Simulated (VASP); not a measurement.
Here is the system:

```
CeRh3
1.0
    3.99250     0.00000     0.00000
    0.00000     3.99250     0.00000
    0.00000     0.00000     3.99250
Ce Rh
1 3
Direct
  0.00000   0.00000   0.00000
  0.50000   0.00000   0.50000
  0.00000   0.50000   0.50000
  0.50000   0.50000   0.00000
```

Computed with PBEsol GGA, VASP's PBE PAW potentials (set 64) (plane waves; VASP 6.6.1). Run with 530 eV cut-off, 7×7×7 Γ-centred mesh, first-order Methfessel-Paxton smearing of 0.10 eV, potentials Ce Rh_pv.

Finite-difference elastic constants of metals are sensitive to mesh and smearing; shear constants can be off by tens of GPa.

Q: Give the elastic stiffness tensor with the ions relaxed (GPa, in the frame of the cell).

A: 
```tsv
	xx	yy	zz	yz	xz	xy
xx	306	149	149	0.0	0.0	0.0
yy	149	306	149	0.0	0.0	0.0
zz	149	149	306	0.0	0.0	0.0
yz	0.0	0.0	0.0	91.6	0.0	0.0
xz	0.0	0.0	0.0	0.0	91.6	0.0
xy	0.0	0.0	0.0	0.0	0.0	91.6
```

Q: Predict the Hill bulk modulus, Hill shear modulus, Young's modulus, Poisson's ratio.

A: 
The Hill bulk modulus is 201 GPa and the Hill shear modulus comes out as 86.1 GPa. The Young's modulus is 226 GPa and the Poisson's ratio is 0.313.

The structure comes from a computed database's CeRh3 entry (Pm-3m); how it stands against other phases isn't given here. It was relaxed first. The run is not spin-polarised, so no magnetic state was tried. The electron count is odd and the run is not spin-polarised, which forces a metal.
